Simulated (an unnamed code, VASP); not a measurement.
Two plane-wave programs on YAl3N4

```xyz
16
Lattice="4.9716 -2.8570 0.0088 -3.3879 -0.1118 -4.5904 3.5039 6.0425 0.0490" Properties=species:S:1:pos:R:3 pbc="T T T"
Y     1.5163   -0.9862   -0.0387
Y     3.4422   -1.8857   -2.2394
Al    5.0806   -0.8270    0.1001
Al    3.3214    2.0875   -0.3072
Al    6.7981    2.0696    0.2300
Al    1.6644    1.1010   -2.4591
Al    5.1410    1.0831   -1.9219
Al    3.3819    3.9977   -2.3292
N     1.4295   -0.7885   -2.4329
N     0.2586    2.1422   -1.9159
N     3.4390    1.9081   -2.3211
N     1.6815    4.8418   -2.3538
N     3.5290   -2.0834    0.1548
N     1.8094    1.1859    0.1159
N     5.0234    1.2626    0.0920
N     3.2323    3.8854   -0.3220
```

The cell comes from a database or a generator and needn't be the stable form of this composition.

Alike in both runs: functional LDA; k mesh 6 × 6 × 4; occupations gaussian, width 0.02 eV; no spin polarisation.

The unnamed code relaxed the structure, and its values are those at the end. VASP's run is a single point on that final structure, the one shown.

|  | VASP | unnamed code |
| --- | --- | --- |
| version | VASP 6.6.1 | unnamed code |
| potentials or method | VASP PAW LDA potentials, release 64 (Y_sv, Al, N) | scalar-relativistic, plane waves, PAW |
| plane-wave cutoff (eV) | 520 | 420 |
| valence electrons in the cell | 80 | 80 |

|  | VASP | unnamed code | unnamed code less VASP |
| --- | --- | --- | --- |
| gap on the k mesh at the Fermi level (eV) | 2.35 | 2.37 | +0.012 |
| least direct gap on the mesh (eV) | 2.54 | 2.54 | 0.000 |
| pressure (GPa) | 0.4 | 0.0 | -0.39 |
| rms of the force components (eV/Å) | 0.015 | 0.000 | -0.0146 |

A k mesh can miss the band edges. A hybrid or GW would open this gap; LDA tends to underestimate it.

How long it took:

|  | unnamed code | VASP |
| --- | --- | --- |
| wall time | 48 s | not given |
| run on | 8 threads | 1 core |
| processor | Intel Xeon Platinum 8488C (Sapphire Rapids) | Intel Xeon 6975P-C (Granite Rapids) |
| launch command | `dft run input.yaml --threads 8 --pin off --max-ram 22528MiB --backend cpu --events-out ev --progress --plain --runs-dir out` | `mpirun -np 1 vasp_std > vasp.out` |

Each run was timed once on a shared host, so it is rough. The unnamed code's time covers its whole relaxation, of 10 steps. The unnamed code was a development build. These times show the scale of the cost.
